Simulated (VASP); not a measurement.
# Zn: surface energy and work function by face

Which face of Zn is cheapest, and which holds its electrons hardest?

Calculated with VASP 6.6.1; PBEsol; plane waves and PAW (Zn).

### 1. Starting point

The structure is hexagonal, space group P6_3/mmc (No. 194). Conventional cell: a = 2.660 Å, b = 2.660 Å, c = 4.937 Å, α = 90.00°, β = 90.00°, γ = 120.00°. Zn has 12 Zn at 2.66 to 2.91 Å nearest.

Coordinates:

```xyz
2
Lattice="2.6600 0.0000 0.0000 -1.3300 2.3036 0.0000 0.0000 0.0000 4.9370" Properties=species:S:1:pos:R:3 pbc="T T T"
Zn    0.0000    0.0000    0.0000
Zn    0.0000    1.5358    2.4685
```

### 2. The bulk reference, job relaxation, k-mesh 17×17×8

The bulk crystal is relaxed first, so that the slabs are cut at this functional's lattice.

The input, INCAR:

```
SYSTEM = Zn
PREC = Accurate
ENCUT = 420
EDIFF = 1E-06
NELM = 120
ISMEAR = 1
SIGMA = 0.15
LREAL = .FALSE.
ALGO = Normal
GGA = PS
NBANDS = 18
LORBIT = 11
LWAVE = .FALSE.
LCHARG = .FALSE.
KPAR = 4
IBRION = 2
NSW = 30
ISIF = 3
EDIFFG = -0.01
POTIM = 0.4
```

The input, POSCAR:

```
Zn
1.0
    2.6600000000      0.0000000000      0.0000000000
   -1.3300000000      2.3036275741      0.0000000000
    0.0000000000      0.0000000000      4.9369600000
Zn
2
Direct
    0.0000000000      0.0000000000      0.0000000000
    0.3333333333      0.6666666667      0.5000000000
```

The input, KPOINTS:

```
Automatic mesh
0
Gamma
17 17 8
0 0 0
```

Potentials, in the order of the species: Zn (PBE family, release 64).

Command:

```
> mpirun -np 4 vasp_std
```

Output:

```text
[banner, memory and clock lines left out]
running    4 mpi-ranks, on    1 nodes
 distrk:  each k-point on    1 cores,    4 groups
 distr:  one band on    1 cores,    1 groups

 POSCAR found type information on POSCAR Zn
 POSCAR found :  1 types and       2 ions
|                                                                             |
|               ----> ADVICE to this user running VASP <----                  |
|                                                                             |
|     You enforced a specific xc type in the INCAR file but a different       |
|     [... a line on the potential file left out ...]
|     I HOPE YOU KNOW WHAT YOU ARE DOING!                                     |
|                                                                             |

 LDA part: xc-table for (Slater+PW92), standard interpolation
 POSCAR, INCAR and KPOINTS ok, starting setup
 FFT: planning ... GRIDC
 FFT: planning ... GRID_SOFT
 FFT: planning ... GRID
 WAVECAR not read
 entering main loop
       N       E                     dE             d eps       ncg     rms          rms(c)
DAV:   1     0.993079438734E+02    0.99308E+02   -0.11168E+04  6076   0.187E+03
DAV:   2     0.388812978974E+00   -0.98919E+02   -0.96107E+02  5998   0.275E+02
DAV:   3    -0.340775951093E+01   -0.37966E+01   -0.37833E+01  6718   0.632E+01
DAV:   4    -0.342711621382E+01   -0.19357E-01   -0.19352E-01  6522   0.467E+00
DAV:   5    -0.342714163798E+01   -0.25424E-04   -0.25424E-04  6444   0.147E-01    0.417E+00
DAV:   6    -0.315239990824E+01    0.27474E+00   -0.12093E+00  6412   0.235E+01    0.305E+00
DAV:   7    -0.313929339962E+01    0.13107E-01   -0.41515E-02  7560   0.358E+00    0.160E+00
DAV:   8    -0.313258419393E+01    0.67092E-02   -0.21081E-03  7908   0.669E-01    0.531E-02
DAV:   9    -0.313254554479E+01    0.38649E-04   -0.24036E-04  7966   0.216E-01    0.355E-02
DAV:  10    -0.313255021871E+01   -0.46739E-05   -0.21713E-05  6144   0.413E-02    0.298E-03
DAV:  11    -0.313255001274E+01    0.20597E-06   -0.60560E-07  3428   0.137E-02
   1 F= -.31325500E+01 E0= -.31322767E+01  d E =-.313255E+01
 curvature:   0.00 expect dE= 0.000E+00 dE for cont linesearch  0.000E+00
 trial: gam= 0.00000 g(F)=  0.119E-47 g(S)=  0.539E-01 ort = 0.000E+00 (trialstep = 0.100E+01)
 search vector abs. value=  0.539E-01
 bond charge predicted
       N       E                     dE             d eps       ncg     rms          rms(c)
DAV:   1    -0.436815627010E+01   -0.12356E+01   -0.10924E+01  6352   0.604E+01    0.800E+00
DAV:   2    -0.331028659924E+01    0.10579E+01   -0.43562E+00  6284   0.482E+01    0.237E+00
DAV:   3    -0.320533454783E+01    0.10495E+00   -0.18745E-01  6678   0.795E+00    0.134E+00
DAV:   4    -0.316310444396E+01    0.42230E-01   -0.97034E-03  7160   0.147E+00    0.205E-01
DAV:   5    -0.316257466656E+01    0.52978E-03   -0.15089E-03  8382   0.639E-01    0.384E-02
DAV:   6    -0.316260378245E+01   -0.29116E-04   -0.14971E-04  6206   0.101E-01    0.763E-03
DAV:   7    -0.316260243806E+01    0.13444E-05   -0.13710E-05  6536   0.645E-02    0.506E-03
DAV:   8    -0.316260172912E+01    0.70894E-06   -0.40363E-07  3242   0.139E-02
   2 F= -.31626017E+01 E0= -.31623528E+01  d E =-.300517E-01
[... from here on, the cycles between the ionic steps are left out ...]
   3 F= -.31627486E+01 E0= -.31625073E+01  d E =-.301986E-01
   4 F= -.31627480E+01 E0= -.31625094E+01  d E =-.301980E-01
   5 F= -.31633857E+01 E0= -.31630871E+01  d E =-.637713E-03
   6 F= -.31641816E+01 E0= -.31638561E+01  d E =-.143362E-02
   7 F= -.31659432E+01 E0= -.31656532E+01  d E =-.319525E-02
   8 F= -.31693667E+01 E0= -.31693120E+01  d E =-.661867E-02
   9 F= -.31650377E+01 E0= -.31648452E+01  d E =-.228976E-02
  10 F= -.31701716E+01 E0= -.31700927E+01  d E =-.742363E-02
  11 F= -.31701906E+01 E0= -.31701812E+01  d E =-.744261E-02
  12 F= -.31702090E+01 E0= -.31701769E+01  d E =-.746106E-02
  13 F= -.31702273E+01 E0= -.31701989E+01  d E =-.182312E-04
 trial-energy change:   -0.000018  1 .order    0.000067   -0.000155    0.000289
 step:   2.1904(harm=  1.2321)  dis= 0.00000  next Energy=    -3.170277 (dE=-0.684E-04)
 bond charge predicted
       N       E                     dE             d eps       ncg     rms          rms(c)
DAV:   1    -0.317175803978E+01   -0.15315E-02   -0.14528E-02  6380   0.229E+00    0.273E-01
DAV:   2    -0.317047195239E+01    0.12861E-02   -0.44307E-03  6280   0.147E+00    0.901E-02
DAV:   3    -0.317034352632E+01    0.12843E-03   -0.87350E-05  7046   0.148E-01    0.497E-02
DAV:   4    -0.317028441711E+01    0.59109E-04   -0.12969E-05  7950   0.696E-02    0.278E-03
DAV:   5    -0.317028442152E+01   -0.44051E-08   -0.22911E-06  5242   0.152E-02
  14 F= -.31702844E+01 E0= -.31702557E+01  d E =-.753867E-04
 curvature:  -0.51 expect dE=-0.230E-05 dE for cont linesearch -0.230E-05
 trial: gam= 0.00000 g(F)=  0.211E-48 g(S)=  0.447E-05 ort =-0.141E-04 (trialstep = 0.326E+01)
 search vector abs. value=  0.447E-05
 reached required accuracy - stopping structural energy minimisation
```

Wall time 1.8 min (4 MPI ranks of AMD EPYC 7R43, shared host); peak memory 0.66 GiB; 7.1 min of CPU time.

Lines that name or quote the potential files are left out of all logs, and their timing lines are given in words.

Parts of OUTCAR (step 2):

```text
ion  position               nearest neighbor table
   1  0.000  0.000  0.000-   2 2.91   2 2.91   2 2.91   2 2.91   2 2.91   2 2.91
   2  0.333  0.667  0.500-   1 2.91   1 2.91   1 2.91   1 2.91   1 2.91   1 2.91

  LATTYP: Found a hexagonal cell.
 ALAT       =     2.6600000000
 C/A-ratio  =     1.8560000000

 Subroutine GETGRP returns: Found 24 space group operations
 (whereof 12 operations were pure point group operations)

The static configuration has the point symmetry D_3h.
 The point group associated with its full space group is D_6h.

 Found    165 irreducible k-points:

   k-points           NKPTS =    165   k-points in BZ     NKDIM =    165   number of bands    NBANDS=     18

   dimension x,y,z NGX =    18 NGY =   18 NGZ =   36
   dimension x,y,z NGXF=    36 NGYF=   36 NGZF=   72

   ENCUT  =  420.0 eV  30.87 Ry    5.56 a.u.   4.44  4.44  8.25*2*pi/ulx,y,z

   NELECT =      24.0000    total number of electrons

 k-points in reciprocal lattice and weights: Automatic mesh
   0.00000000  0.00000000  0.00000000       0.000
   0.05882353 -0.00000000  0.00000000       0.003
   0.11764706 -0.00000000  0.00000000       0.003
   0.17647059 -0.00000000  0.00000000       0.003
   0.23529412 -0.00000000  0.00000000       0.003
   0.29411765 -0.00000000  0.00000000       0.003
   0.35294118 -0.00000000  0.00000000       0.003
   0.41176471 -0.00000000  0.00000000       0.003
   0.47058824 -0.00000000  0.00000000       0.003
[...]
0.29411765  0.29411765  0.50000000       0.003
   0.35294118  0.29411765  0.50000000       0.003

 average (electrostatic) potential at core
       1 -36.3185       2 -36.3185

 E-fermi :   3.5670

 k-point     1 :       0.0000    0.0000    0.0000
  band No.  band energies     occupation
    ...
      9      -3.9489      2.00000
     10      -3.6406      2.00000
     11      -3.6406      2.00000
     12      -0.2627      2.00000
     13       1.2025      2.00000
     14      19.7852      0.00000
     15      20.9106      0.00000
     16      20.9106      0.00000
     17      22.3745      0.00000
     18      22.6845      0.00000

 k-point     2 :       0.0588   -0.0000    0.0000
  band No.  band energies     occupation
    ...
      9      -3.9607      2.00000
     10      -3.7109      2.00000
     11      -3.6380      2.00000
     12      -0.0825      2.00000
     13       1.2557      2.00000
     14      19.0037      0.00000
     15      19.8972      0.00000
     16      19.9051      0.00000
     17      21.3793      0.00000
     18      23.4504      0.00000

 k-point     3 :       0.1176   -0.0000    0.0000
  band No.  band energies     occupation
    ...
      9      -3.9928      2.00000
     10      -3.8593      2.00000
     11      -3.6315      2.00000
     12       0.4152      2.00000
     13       1.4229      2.00000
     14      16.1643      0.00000
     15      18.4666      0.00000
     16      20.1976      0.00000
     17      20.5393      0.00000
     18      22.3585      0.00000

  Total       -0.0103844     -0.0103844     -0.0040236      0.0000000     -0.0000000      0.0000000
  in kB       -0.5929134     -0.5929134     -0.2297332      0.0000000     -0.0000000      0.0000000
  external PRESSURE =      -0.4718534 kB  Pullay stress =       0.0000000 kB

  energy-cutoff  :      420.00
  volume of cell :       28.06
      direct lattice vectors                 reciprocal lattice vectors
     2.638902459 -0.000000000 -0.000000000     0.378945420  0.218784240  0.000000000
    -1.319451229  2.285356568 -0.000000000     0.000000000  0.437568480 -0.000000000
    -0.000000000  0.000000000  4.652877185     0.000000000  0.000000000  0.214920781

 POSITION                                       TOTAL-FORCE (eV/Angst)
 -----------------------------------------------------------------------------------
     -0.00000      0.00000      0.00000         0.000000     -0.000000     -0.000000
     -0.00000      1.52357      2.32644        -0.000000      0.000000      0.000000
 -----------------------------------------------------------------------------------
    total drift:                                0.000000     -0.000000     -0.000000

  FREE ENERGIE OF THE ION-ELECTRON SYSTEM (eV)
  ---------------------------------------------------
  free  energy   TOTEN  =        -3.1702844215 eV

  energy  without entropy=       -3.1701981928  energy(sigma->0) =       -3.17025568

 reached required accuracy - stopping structural energy minimisation

 total charge
# of ion       s       p       d       tot
------------------------------------------
    1        0.596   0.502   9.725  10.824
    2        0.596   0.502   9.725  10.824
--------------------------------------------------
tot          1.192   1.005  19.450  21.647

[... 3 further parts left out ...]
```

The PAW data sets were made with PBE, which is usual practice but a small mismatch for other functionals. The run keeps the 24 symmetry operations of its start, so it cannot find a distortion of lower symmetry.

Relaxation path:

```
step  energy less that of the first step (eV)  largest force (eV/Å)  pressure (GPa)  volume (Å³)
   1                                   0.0000                0.0000           -5.08        30.25
   2                                  -0.0301                0.0000           -0.42        28.60
   3                                  -0.0302                0.0000           -0.11        28.50
   4                                  -0.0302                0.0000           -0.05        28.47
   5                                  -0.0308                0.0000           -0.06        28.43
   6                                  -0.0316                0.0000           -0.08        28.39
   7                                  -0.0334                0.0000           -0.03        28.30
   8                                  -0.0368                0.0000            0.06        28.10
   9                                  -0.0325                0.0000            0.92        27.70
  10                                  -0.0376                0.0000            0.25        28.00
  11                                  -0.0376                0.0000            0.26        27.96
  12                                  -0.0377                0.0000            0.15        27.97
  13                                  -0.0377                0.0000           -0.29        28.12
  14                                  -0.0377                0.0000           -0.05        28.06
```

```
conventional cell, symmetrised  before  after  change
                         a (Å)   2.660  2.639  -0.8 %
                         b (Å)   2.660  2.639  -0.8 %
                         c (Å)   4.937  4.653  -5.8 %
              volume (Å³/atom)   15.13  14.03  -7.2 %
```

The relaxed structure:

```xyz
2
Lattice="2.6389 0.0000 0.0000 -1.3195 2.2854 0.0000 0.0000 0.0000 4.6529" Properties=species:S:1:pos:R:3 pbc="T T T"
Zn    0.0000    0.0000    0.0000
Zn    0.0000    1.5236    2.3264
```

Numbers from this step:

| Property | Result |
| --- | --- |
| electronic cycles | 91 |
| electrons | 24 |
| free energy (TOTEN) | -3.170 eV |
| Fermi energy | 3.567 eV |
| metallic | yes |

The run ended after 14 ionic steps, 0.038 eV below its first step, once forces and stress met EDIFFG = -0.01.

Energy at zero smearing: -3.17026 eV.

### 3. The bulk reference, job self-consistent run, k-mesh 20×20×10

The input, INCAR:

```
SYSTEM = Zn
PREC = Normal
ENCUT = 320
EDIFF = 1E-06
NELM = 120
ISMEAR = 1
SIGMA = 0.15
LREAL = .FALSE.
ALGO = Fast
GGA = PS
NBANDS = 18
LORBIT = 11
LWAVE = .FALSE.
LCHARG = .FALSE.
KPAR = 4
```

The input, POSCAR:

```
Zn
1.0
    2.6389024589      0.0000000000      0.0000000000
   -1.3194512294      2.2853565675      0.0000000000
    0.0000000000      0.0000000000      4.6528771848
Zn
2
Direct
    0.0000000000      0.0000000000      0.0000000000
    0.3333333333      0.6666666667      0.5000000000
```

The input, KPOINTS:

```
Automatic mesh
0
Gamma
20 20 10
0 0 0
```

Command:

```
> mpirun -np 4 vasp_std
```

Output:

```text
[banner, memory and clock lines left out]
running    4 mpi-ranks, on    1 nodes
 distrk:  each k-point on    1 cores,    4 groups
 distr:  one band on    1 cores,    1 groups

 POSCAR found type information on POSCAR Zn
 POSCAR found :  1 types and       2 ions
 [... a notice as in an earlier step ...]

 LDA part: xc-table for (Slater+PW92), standard interpolation
 POSCAR, INCAR and KPOINTS ok, starting setup
 FFT: planning ... GRIDC
 FFT: planning ... GRID_SOFT
 FFT: planning ... GRID
 WAVECAR not read
 entering main loop
       N       E                     dE             d eps       ncg     rms          rms(c)
DAV:   1     0.858126602287E+02    0.85813E+02   -0.94497E+03  9872   0.158E+03
DAV:   2    -0.548805881643E+00   -0.86361E+02   -0.84004E+02  9566   0.245E+02
DAV:   3    -0.348624702740E+01   -0.29374E+01   -0.29293E+01 10686   0.536E+01
DAV:   4    -0.349804485711E+01   -0.11798E-01   -0.11796E-01 10434   0.351E+00
DAV:   5    -0.349805841129E+01   -0.13554E-04   -0.13554E-04 10214   0.103E-01    0.489E+00
RMM:   6    -0.319361253355E+01    0.30445E+00   -0.11734E+00 10793   0.132E+01    0.358E+00
RMM:   7    -0.317849981614E+01    0.15113E-01   -0.36150E-02 11198   0.273E+00    0.179E+00
RMM:   8    -0.316954924408E+01    0.89506E-02   -0.65191E-03 10796   0.625E-01    0.129E-01
RMM:   9    -0.316944746327E+01    0.10178E-03   -0.17367E-03 11394   0.599E-01    0.925E-02
RMM:  10    -0.316941425344E+01    0.33210E-04   -0.18139E-04 11254   0.138E-01    0.905E-03
WARNING in EDDRMM: call to ZHEGV failed, returncode =   8  4     16
RMM:  11    -0.316941561814E+01   -0.13647E-05   -0.11636E-05 11068   0.340E-02    0.273E-03
RMM:  12    -0.316941586161E+01   -0.24347E-06   -0.14129E-06  6864   0.142E-02
   1 F= -.31694159E+01 E0= -.31693926E+01  d E =-.697835E-04
```

Run time: 8 s. Hardware: 4 MPI ranks; peak memory 0.48 GiB; 29 s of CPU time.

Parts of OUTCAR (step 3):

```text
  LATTYP: Found a hexagonal cell.
 ALAT       =     2.6389024589
 C/A-ratio  =     1.7631864979

 Found    264 irreducible k-points:

   k-points           NKPTS =    264   k-points in BZ     NKDIM =    264   number of bands    NBANDS=     18

   dimension x,y,z NGX =    12 NGY =   12 NGZ =   20
   dimension x,y,z NGXF=    24 NGYF=   24 NGZF=   40

   ENCUT  =  320.0 eV  23.52 Ry    4.85 a.u.   3.85  3.85  6.79*2*pi/ulx,y,z

   NELECT =      24.0000    total number of electrons

 E-fermi :   3.5687

 k-point     1 :       0.0000    0.0000    0.0000
  band No.  band energies     occupation
    ...
      9      -3.9242      2.00000
     10      -3.6159      2.00000
     11      -3.6159      2.00000
     12      -0.2632      2.00000
     13       1.2079      2.00000
     14      19.7839      0.00000
     15      20.9106      0.00000
     16      20.9106      0.00000
     17      22.3891      0.00000
     18      22.6970      0.00000

 k-point     2 :       0.0500   -0.0000    0.0000
  band No.  band energies     occupation
    ...
      9      -3.9328      2.00000
     10      -3.6681      2.00000
     11      -3.6138      2.00000
     12      -0.1316      2.00000
     13       1.2461      2.00000
     14      19.4162      0.00000
     15      19.8652      0.00000
     16      20.1186      0.00000
     17      21.5135      0.00000
     18      23.5054      0.00000

  Total        0.0361724      0.0361724      0.0391567      0.0000000     -0.0000000      0.0000000
  in kB        2.0653270      2.0653270      2.2357209      0.0000000     -0.0000000      0.0000000
  external PRESSURE =       2.1221250 kB  Pullay stress =       0.0000000 kB

  energy-cutoff  :      320.00
  volume of cell :       28.06
      direct lattice vectors                 reciprocal lattice vectors
     2.638902459  0.000000000  0.000000000     0.378945420  0.218784240  0.000000000
    -1.319451229  2.285356568  0.000000000     0.000000000  0.437568480  0.000000000
     0.000000000  0.000000000  4.652877185     0.000000000  0.000000000  0.214920781

 POSITION                                       TOTAL-FORCE (eV/Angst)
 -----------------------------------------------------------------------------------
      0.00000      0.00000      0.00000        -0.000000      0.000000      0.000000
     -0.00000      1.52357      2.32644         0.000000      0.000000      0.000000
 -----------------------------------------------------------------------------------
    total drift:                                0.000000     -0.000000     -0.000000

  FREE ENERGIE OF THE ION-ELECTRON SYSTEM (eV)
  ---------------------------------------------------
  free  energy   TOTEN  =        -3.1694158616 eV

  energy  without entropy=       -3.1693460781  energy(sigma->0) =       -3.16939260

 total charge
# of ion       s       p       d       tot
------------------------------------------
    1        0.596   0.503   9.718  10.817
    2        0.596   0.503   9.718  10.817
--------------------------------------------------
tot          1.192   1.006  19.436  21.634

[... 2 parts as in an earlier step ...]

[... 7 further parts left out ...]
```

Numbers from this step:

```
electronic cycles   : 12
free energy (TOTEN) : -3.169 eV
Fermi energy        : 3.569 eV
```

Energy at zero smearing: -3.16939 eV.

The run ends at a pressure of 0.21 GPa.

[end of part 1 of 4]

[Lines on the potential files, build, host, timing and source positions are cut from VASP's logs without a mark.]

[Logs are printed without paths, hosts, clocks, repeated set-up lines and the standing remarks that a program may print on its own settings, such as how far it seeks lower states.]

[Hosts, paths, dates, database ids (printed as entryN), source tags and the programs' standing remarks are cut or masked in the printed files.]

[Runs that stopped without an error message from VASP are left out.]

[In band tables of VASP the shares of atoms and orbitals are scaled to a sum of 1 inside the atoms' spheres.]
